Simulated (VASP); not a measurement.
# TiRhC (P4/mmm) in VASP: further runs

The runs below take TiRhC through relaxation of cell and atoms, single point, with PBE.

Everything below comes from runs of VASP 6.6.1. Logs are shortened: lines on timing, memory, paths and dates and some standing lists are left out, and cuts for length are marked.

## (1) The cell of the first run

Symmetry: P4/mmm, No. 123, tetragonal system. Conventional cell: a = 3.298 Å, b = 3.298 Å, c = 3.444 Å, α = 90.00°, β = 90.00°, γ = 90.00°. Ti (site symmetry 4/mmm) has 2 C at 1.72 Å as nearest neighbours. Rh (site symmetry 4/mmm) has 4 Ti at 2.33 Å as nearest neighbours. C (site symmetry 4/mmm) has 2 Ti at 1.72 Å as nearest neighbours.

The cell was built by a generator and needn't be a form met in nature.

## (2) Relaxation of cell and atoms, PBE (species swapped into the LuCoC type (P4/mmm, No. 123))

The input, INCAR:

```
SYSTEM = TiRhC
PREC = Accurate ; ENCUT = 600
EDIFF = 1E-6 ; ISMEAR = 0
SIGMA = 0.1 ; LREAL = .FALSE.
LASPH = .TRUE. ; NELM = 100
ALGO = Normal ; ISIF = 3
LWAVE = .FALSE. ; LCHARG = .FALSE.
GGA = PE ; IBRION = 2
NSW = 90 ; EDIFFG = -0.04
```

The input, KPOINTS:

```
regular mesh
0
G
  6 6 6
  0 0 0
```

The input, POSCAR:

```
TiRhC
1.0
    3.2983821500      0.0000000000      0.0000000000
    0.0000000000      3.2983821500      0.0000000000
    0.0000000000      0.0000000000      3.4444775300
Ti Rh C
1 1 1
Direct
    0.5000000000      0.5000000000      0.0000000000
    0.0000000000      0.0000000000      0.0000000000
    0.5000000000      0.5000000000      0.5000000000
```

Potentials or basis: VASP PAW PBE potentials, release 64 (Ti_sv, Rh_pv, C).

Run with:

```bash
> cat potpaw_PBE.64/Ti_sv/POTCAR potpaw_PBE.64/Rh_pv/POTCAR potpaw_PBE.64/C/POTCAR > POTCAR
> mpirun -np 1 vasp_std > vasp.out
```

OUTCAR:

```text
SYSTEM = TiRhC
   PREC = Accurate
   ENCUT = 600
   EDIFF = 1E-6
   ISMEAR = 0
   LREAL = .FALSE.
   LASPH = .TRUE.
   NELM = 100
   ISIF = 3
   GGA = PE
   IBRION = 2
   NSW = 90
   EDIFFG = -0.04

 ion  position               nearest neighbor table
   1  0.500  0.500  0.000-   3 1.72   3 1.72   2 2.33   2 2.33   2 2.33   2 2.33
   2  0.000  0.000  0.000-   1 2.33   1 2.33   1 2.33   1 2.33
   3  0.500  0.500  0.500-   1 1.72   1 1.72

  LATTYP: Found a simple tetragonal cell.
 ALAT       =     3.2983821500
 C/A-ratio  =     1.0442930423

  Lattice vectors:

 A1 = (   3.2983821500,   0.0000000000,   0.0000000000)
 A2 = (   0.0000000000,   3.2983821500,   0.0000000000)
 A3 = (   0.0000000000,   0.0000000000,   3.4444775300)

Analysis of symmetry for initial positions (statically):
=====================================================================
 Subroutine PRICEL returns:
 Original cell was already a primitive cell.

 Routine SETGRP: Setting up the symmetry group for a
 simple tetragonal supercell.

 Subroutine GETGRP returns: Found 16 space group operations
 (whereof 16 operations were pure point group operations)
 out of a pool of 16 trial point group operations.

The static configuration has the point symmetry D_4h.

Analysis of symmetry for dynamics (positions and initial velocities):
=====================================================================
 Subroutine PRICEL returns:
 Original cell was already a primitive cell.

 Routine SETGRP: Setting up the symmetry group for a
 simple tetragonal supercell.

 Subroutine GETGRP returns: Found 16 space group operations
 (whereof 16 operations were pure point group operations)
 out of a pool of 16 trial point group operations.

The dynamic configuration has the point symmetry D_4h.

 Subroutine INISYM returns: Found 16 space group operations
 (whereof 16 operations are pure point group operations),
 and found     1 'primitive' translations

----------------------------------------------------------------------------------------

                                     Primitive cell

  volume of cell :      37.4736

  direct lattice vectors                    reciprocal lattice vectors
     3.298382150  0.000000000  0.000000000     0.303178939  0.000000000  0.000000000
     0.000000000  3.298382150  0.000000000     0.000000000  0.303178939  0.000000000
     0.000000000  0.000000000  3.444477530     0.000000000  0.000000000  0.290319792

  length of vectors
     3.298382150  3.298382150  3.444477530     0.303178939  0.303178939  0.290319792

  position of ions in fractional coordinates (direct lattice)
     0.500000000  0.500000000  0.000000000
     0.000000000  0.000000000  0.000000000
     0.500000000  0.500000000  0.500000000

  ion indices of the primitive-cell ions
   primitive index   ion index
                 1           1
                 2           2
                 3           3

----------------------------------------------------------------------------------------

 KPOINTS: regular mesh

Automatic generation of k-mesh.
 Grid dimensions read from file:
 generate k-points for:    6    6    6

 Generating k-lattice:

  Cartesian coordinates                     Fractional coordinates (reciprocal lattice)
     0.050529823  0.000000000  0.000000000     0.166666667  0.000000000  0.000000000
     0.000000000  0.050529823  0.000000000     0.000000000  0.166666667  0.000000000
     0.000000000  0.000000000  0.048386632     0.000000000  0.000000000  0.166666667

  Length of vectors
     0.050529823  0.050529823  0.048386632

  Shift w.r.t. Gamma in fractional coordinates (k-lattice)
     0.000000000  0.000000000  0.000000000

 Subroutine IBZKPT returns following result:
 ===========================================

 Found     40 irreducible k-points:

 Following reciprocal coordinates:
            Coordinates               Weight
  0.000000  0.000000  0.000000      1.000000
  0.166667  0.000000  0.000000      4.000000
  0.333333  0.000000  0.000000      4.000000
  0.500000  0.000000  0.000000      2.000000
  0.166667  0.166667  0.000000      4.000000
  0.333333  0.166667  0.000000      8.000000
[... 16 lines left out ...]
  0.333333  0.000000  0.333333      8.000000
  0.500000  0.000000  0.333333      4.000000
 [... further k-points ...]
   k-points           NKPTS =     40   k-points in BZ     NKDIM =     40   number of bands    NBANDS=     19
   number of dos      NEDOS =    301   number of ions     NIONS =      3
   total plane-waves  NPLWV =  21952
   dimension x,y,z NGX =    28 NGY =   28 NGZ =   28
   dimension x,y,z NGXF=    56 NGYF=   56 NGZF=   56
   ions per type =               1   1   1
   NGX,Y,Z   is equivalent  to a cutoff of  14.11, 14.11, 13.51 a.u.
   NGXF,Y,Z  is equivalent  to a cutoff of  28.23, 28.23, 27.03 a.u.
 SYSTEM =  TiRhC
   PREC   = accura    normal or accurate (medium, high low for compatibility)
   ISTART =      0    job   : 0-new  1-cont  2-samecut
   ICHARG =      2    charge: 1-file 2-atom 10-const
   ISPIN  =      1    spin polarized calculation?
   LNONCOLLINEAR =      F non collinear calculations
   LSORBIT =      F    spin-orbit coupling
   LASPH  =      T    aspherical Exc in radial PAW
   ENCUT  =  600.0 eV  44.10 Ry    6.64 a.u.   6.59  6.59  6.88*2*pi/ulx,y,z
   NELM   =    100;   NELMIN=  2; NELMDL= -5     # of ELM steps
   EDIFF  = 0.1E-05   stopping-criterion for ELM
   LREAL  =      F    real-space projection
   EDIFFG = -.4E-01   stopping-criterion for IOM
   NSW    =     90    number of steps for IOM
   IBRION =      2    ionic relax: 0-MD 1-quasi-New 2-CG
   NFREE  =      1    steps in history (QN), initial steepest desc. (CG)
   ISIF   =      3    stress and relaxation
   ISYM   =      2    0-nonsym 1-usesym 2-fastsym
   POTIM  = 0.5000    time-step for ionic-motion
   TEBEG  =    0.0;   TEEND  =   0.0 temperature during run
   PSTRESS=    0.0 pullay stress
   NELECT =      31.0000    total number of electrons
   NUPDOWN=      -1.0000    fix difference up-down
   EMIN   =  10.00;   EMAX   =-10.00  energy-range for DOS
   EFERMI =   0.00;   METHOD = LEGACY
   ISMEAR =     0;   SIGMA  =   0.10  broadening in eV -4-tet -1-fermi 0-gaus
   EFERMI_NEDOS =   21; number of points for ismear=-14 and -15
   IALGO  =     38    algorithm
   IMIX   =      4    mixing-type and parameters
     AMIX     =   0.40;   BMIX     =  1.00
     AMIX_MAG =   1.60;   BMIX_MAG =  1.00
  volume/ion in A,a.u.               =      12.49        84.29
  Fermi-wavevector in a.u.,A,eV,Ry     =   1.536810  2.904151 32.134053  2.361786
  Thomas-Fermi vector in A             =   2.643407
   LORBIT       =      0    0 simple, 1 ext, 2 COOP (PROOUT), +10 PAW based schemes
   GGA     = PE    functional components
   LHFCALC =     F    Hartree Fock is set to
   AEXX    =    0.0000 exact exchange contribution
   IVDW    =     0    specifies the selected vdW correction
   LEPSILON=     F    determine dielectric tensor
   LRPA    =     F    only Hartree local field effects (RPA)
 conjugate gradient relaxation of ions
 non-spin polarized calculation
 Gauss-broadening in eV      SIGMA  =   0.10
  energy-cutoff  :      600.00
  volume of cell :       37.47
 maximum number of plane-waves:      1273
 NGX is ok and might be reduce to    28
   NGX = 13   NGY = 13   NGZ = 13

--------------------------------------- Ionic step        1  -------------------------------------------

 number of electron      30.9999994 magnetization

 Free energy of the ion-electron system (eV)
  ---------------------------------------------------
  ext. energy  EPLUGINS =         0.00000000
  ---------------------------------------------------
  free energy    TOTEN  =       -17.69429001 eV

  energy without entropy =      -17.67381065  energy(sigma->0) =      -17.68405033

------------------------ aborting loop because EDIFF is reached ----------------------------------------

  FORCE on cell =-STRESS in cart. coord.  units (eV):
  Direction    XX          YY          ZZ          XY          YZ          ZX
  --------------------------------------------------------------------------------------
  -------------------------------------------------------------------------------------
  Total        9.5334394      9.5334394     19.8545124      0.0000000      0.0000000      0.0000000
  in kB      407.6006745    407.6006745    848.8764981      0.0000000      0.0000000      0.0000000
  external PRESSURE =     554.6926157 kB  Pullay stress =       0.0000000 kB
[... 24 lines left out ...]
--------------------------------------- Ionic step        2  -------------------------------------------

 number of electron      30.9999996 magnetization

 E-fermi :   3.1754     XC(G=0):  -9.6003

 val. band max:        3.1709974205   @ k =   0.5000   0.3333   0.3333
 cond. band min:       3.1974293866   @ k =   0.1667   0.1667   0.3333
 fundamental gap:      0.0264319661
 Fermi energy:         3.1754434285

 k-point     1 :       0.0000    0.0000    0.0000
  band No.  band energies     occupation
      1     -54.2226      2.00000
      2     -42.5402      2.00000
      3     -42.5402      2.00000
      4     -42.3174      2.00000
      5     -30.5382      2.00000
      6     -30.5382      2.00000
[... 505 lines left out ...]
      6     -30.5468      2.00000
[... 11 lines left out ...]
     18       3.6020      0.00000
     19       3.8267      0.00000

 [... further k-points ...]

------------------------ aborting loop because EDIFF is reached ----------------------------------------

  FORCE on cell =-STRESS in cart. coord.  units (eV):
  Direction    XX          YY          ZZ          XY          YZ          ZX
  --------------------------------------------------------------------------------------
  -------------------------------------------------------------------------------------
  Total       -6.3847696     -6.3847696     -9.7040561      0.0000000      0.0000000      0.0000000
  in kB     -155.5625099   -155.5625099   -236.4356789      0.0000000      0.0000000      0.0000000
  external PRESSURE =    -182.5202329 kB  Pullay stress =       0.0000000 kB
[... 209 lines left out ...]
--------------------------------------- Ionic step        8  -------------------------------------------

 number of electron      31.0000006 magnetization

 Free energy of the ion-electron system (eV)
  ---------------------------------------------------
  ext. energy  EPLUGINS =         0.00000000
  ---------------------------------------------------
  free energy    TOTEN  =       -19.88628612 eV

  energy without entropy =      -19.86746402  energy(sigma->0) =      -19.87687507

 E-fermi :   5.6340     XC(G=0): -10.9065

 val. band max:        5.6196505030   @ k =   0.5000   0.3333   0.0000
 cond. band min:       5.6485476941   @ k =   0.1667   0.0000   0.5000
 fundamental gap:      0.0288971911
 Fermi energy:         5.6339538076

 k-point     1 :       0.0000    0.0000    0.0000
  band No.  band energies     occupation
      1     -51.1440      2.00000
      2     -40.5464      2.00000
      3     -40.5464      2.00000
      4     -40.2370      2.00000
      5     -27.4973      2.00000
      6     -27.4973      2.00000
[... 505 lines left out ...]
      6     -27.5349      2.00000
[... 11 lines left out ...]
     18       6.3670      0.00000
     19       6.6797      0.00000

 [... further k-points ...]

------------------------ aborting loop because EDIFF is reached ----------------------------------------

  FORCE on cell =-STRESS in cart. coord.  units (eV):
  Direction    XX          YY          ZZ          XY          YZ          ZX
  --------------------------------------------------------------------------------------
  -------------------------------------------------------------------------------------
  Total        0.0158516      0.0158516     -0.0017201      0.0000000      0.0000000      0.0000000
  in kB        0.5084313      0.5084313     -0.0551721      0.0000000      0.0000000      0.0000000
  external PRESSURE =       0.3205635 kB  Pullay stress =       0.0000000 kB
[... 18 lines left out ...]
  FREE ENERGIE OF THE ION-ELECTRON SYSTEM (eV)
  ---------------------------------------------------
  free  energy   TOTEN  =       -19.8862861196 eV

  energy  without entropy=      -19.8674640158  energy(sigma->0) =      -19.87687507

 reached required accuracy - stopping structural energy minimisation
```

It took 1.7 min on 1 thread of Intel Xeon 6975P-C (Granite Rapids), shared host; peak memory 0.19 GiB.

Results:

```yaml
Free_energy: -19.8863 eV
Relaxed_volume: 16.65 Å³/atom
Relaxed_cell: a = 3.498 Å, b = 3.498 Å, c = 4.083 Å, α = 90.00°, β = 90.00°, γ = 90.00°
Space_group_after_relaxing_to_0.05_Å: P4/mmm (No. 123)
Energy_gained_by_relaxing: 730.7 meV/atom
Ionic_steps: 8
Pressure_after_relaxing: 0.0 GPa
Band_gap_on_the_k_mesh: none (metal or under the smearing width)
```

The path:
| step | energy change (eV) | largest force (eV/Å) | pressure (GPa) | volume (Å³) |
| --- | --- | --- | --- | --- |
| 1 | 0.0000 | 0.0000 | 55.47 | 37.47 |
| 2 | -1.0203 | 0.0000 | -18.25 | 65.76 |
| 3 | -2.1559 | 0.0000 | -2.17 | 51.34 |
| 4 | -2.1570 | 0.0000 | -1.51 | 51.03 |
| 5 | -2.1902 | 0.0000 | -0.74 | 50.24 |
| 6 | -2.1909 | 0.0000 | -0.85 | 50.34 |
| 7 | -2.1917 | 0.0000 | 0.53 | 49.75 |
| 8 | -2.1920 | 0.0000 | 0.03 | 49.95 |

Final structure:
```yaml
crystal:
  lattice:
    - [3.49785, 0.00000, 0.00000]
    - [0.00000, 3.49785, 0.00000]
    - [0.00000, 0.00000, 4.08273]
  atoms:
    - { symbol: Ti, position: [0.50000, 0.50000, 0.00000] }
    - { symbol: Rh, position: [0.00000, 0.00000, 0.00000] }
    - { symbol: C, position: [0.50000, 0.50000, 0.50000] }
```

Caveat: the volume moved by over 15 % at a fixed basis, so the end points are rough.

## (3) Single point, PBE (species swapped into the LuCoC type (P4/mmm, No. 123))

The input, INCAR:

```
SYSTEM = TiRhC
PREC     = Accurate       ! precision mode
ENCUT    = 520            ! plane-wave cutoff, eV
EDIFF    = 1E-6           ! SCF threshold, eV
ISMEAR   = 0              ! smearing method
SIGMA    = 0.1            ! smearing width, eV
LREAL    = .False.        ! projectors in reciprocal space
LASPH    = .True.         ! aspherical terms in the spheres
NELM     = 100            ! most SCF steps
ALGO     = Normal         ! electronic algorithm
ISIF     = 2              ! what is computed and relaxed
LWAVE    = .False.        ! write WAVECAR
LCHARG   = .False.        ! write CHGCAR
GGA      = PE             ! functional
NBANDS   = 22             ! bands
```

The input, KPOINTS:

```
regular mesh
0
Gamma
  6 6 6
  0 0 0
```

POSCAR is that of step 2.

Potentials or basis: VASP PAW PBE potentials, release 64 (Ti_sv, Rh_pv, C).

Run with:

```bash
> cat potpaw_PBE.64/Ti_sv/POTCAR potpaw_PBE.64/Rh_pv/POTCAR potpaw_PBE.64/C/POTCAR > POTCAR
> mpirun -np 1 vasp_std > vasp.out
```

OUTCAR:

```text
SYSTEM = TiRhC
   PREC = Accurate
   ENCUT = 520
   EDIFF = 1E-6
   ISMEAR = 0
   LREAL = .False.
   LASPH = .True.
   NELM = 100
   ISIF = 2
   GGA = PE

 ion  position               nearest neighbor table
   1  0.500  0.500  0.000-   3 1.72   3 1.72   2 2.33   2 2.33   2 2.33   2 2.33
   2  0.000  0.000  0.000-   1 2.33   1 2.33   1 2.33   1 2.33
   3  0.500  0.500  0.500-   1 1.72   1 1.72

  LATTYP: Found a simple tetragonal cell.
 ALAT       =     3.2983821500
 C/A-ratio  =     1.0442930423

[... 794 lines left out ...]

  FORCE on cell =-STRESS in cart. coord.  units (eV):
  Direction    XX          YY          ZZ          XY          YZ          ZX
  --------------------------------------------------------------------------------------
  -------------------------------------------------------------------------------------
  Total        9.5561076      9.5561076     19.8902826      0.0000000      0.0000000      0.0000000
  in kB      408.5698478    408.5698478    850.4058469      0.0000000      0.0000000      0.0000000
  external PRESSURE =     555.8485142 kB  Pullay stress =       0.0000000 kB

 VOLUME and BASIS-vectors are now :
 -----------------------------------------------------------------------------
  energy-cutoff  :      520.00
  volume of cell :       37.47
      direct lattice vectors                 reciprocal lattice vectors
     3.298382150  0.000000000  0.000000000     0.303178939  0.000000000  0.000000000
     0.000000000  3.298382150  0.000000000     0.000000000  0.303178939  0.000000000
     0.000000000  0.000000000  3.444477530     0.000000000  0.000000000  0.290319792

 POSITION                                       TOTAL-FORCE (eV/Angst)
 -----------------------------------------------------------------------------------
      1.64919      1.64919      0.00000         0.000000      0.000000      0.000000
      0.00000      0.00000      0.00000         0.000000      0.000000      0.000000
      1.64919      1.64919      1.72224         0.000000      0.000000      0.000000
 -----------------------------------------------------------------------------------
    total drift:                                0.000000      0.000000     -0.000000

  FREE ENERGIE OF THE ION-ELECTRON SYSTEM (eV)
  ---------------------------------------------------
  free  energy   TOTEN  =       -17.6938135725 eV

  energy  without entropy=      -17.6733354393  energy(sigma->0) =      -17.68357451
```

OSZICAR:

```text
N       E                     dE             d eps       ncg     rms          rms(c)
DAV:   1     0.366460460285E+03    0.36646E+03   -0.16879E+04  1768   0.164E+03
DAV:   2     0.799593302733E+01   -0.35846E+03   -0.34263E+03  1898   0.493E+02
DAV:   3    -0.199268559424E+02   -0.27923E+02   -0.26301E+02  2924   0.122E+02
DAV:   4    -0.209717746724E+02   -0.10449E+01   -0.10368E+01  1998   0.205E+01
DAV:   5    -0.209993660936E+02   -0.27591E-01   -0.27564E-01  2402   0.289E+00    0.265E+01
DAV:   6    -0.190319632989E+02    0.19674E+01   -0.28273E+01  2320   0.403E+01    0.109E+01
DAV:   7    -0.178012813044E+02    0.12307E+01   -0.76369E+00  2048   0.215E+01    0.812E+00
DAV:   8    -0.176901239526E+02    0.11116E+00   -0.13778E+00  2006   0.126E+01    0.669E+00
DAV:   9    -0.177045803071E+02   -0.14456E-01   -0.34313E-01  2340   0.645E+00    0.134E+00
DAV:  10    -0.176928624276E+02    0.11718E-01   -0.64062E-02  2048   0.201E+00    0.526E-01
DAV:  11    -0.176942866133E+02   -0.14242E-02   -0.11334E-02  2022   0.110E+00    0.189E-01
DAV:  12    -0.176938236864E+02    0.46293E-03   -0.22297E-03  2242   0.398E-01    0.928E-02
DAV:  13    -0.176938153825E+02    0.83039E-05   -0.31304E-04  2074   0.145E-01    0.203E-02
DAV:  14    -0.176938142601E+02    0.11224E-05   -0.20388E-05  2266   0.333E-02    0.880E-03
DAV:  15    -0.176938132224E+02    0.10377E-05   -0.27060E-06  1716   0.140E-02    0.389E-03
DAV:  16    -0.176938135725E+02   -0.35019E-06   -0.64683E-07  1024   0.682E-03
   1 F= -.17693814E+02 E0= -.17683575E+02  d E =-.204781E-01
```

Run time: 16 s. Hardware: 1 thread of Intel Xeon 6975P-C (Granite Rapids), shared host; peak memory 0.18 GiB.

What came out:

```yaml
Free_energy: -17.6938 eV
Pressure: 55.6 GPa
Band_gap_on_the_k_mesh: none (metal or under the smearing width)
```

Stress tensor (GPa, compression positive):
```
40.86  0.00  0.00
 0.00 40.86  0.00
 0.00  0.00 85.04
```

Levels at points of the mesh, in eV from the Fermi level:
```csv
k point,band 12,band 13,band 14,band 15,band 16,band 17,band 18,band 19
"(0.00, 0.00, 0.00)",-2.18,-2.18,-1.82,0.06,0.06,1.40,2.68,2.68
"(0.50, 0.00, 0.00)",-2.51,-1.54,-1.39,-0.96,0.44,1.01,1.15,1.65
"(0.50, 0.50, 0.00)",-2.98,-2.68,-2.68,-1.62,-1.33,2.40,2.74,2.94
"(0.00, 0.00, 0.50)",-4.54,-4.08,-4.08,0.11,0.11,0.55,4.05,4.84
"(0.50, 0.00, 0.50)",-2.45,-2.32,-1.99,-1.79,-1.12,-0.89,1.21,2.72
"(0.50, 0.50, 0.50)",-3.92,-2.78,-1.30,0.49,0.49,1.15,2.79,3.86
```

Caveat: the pressure on the cell as given is tens of GPa.
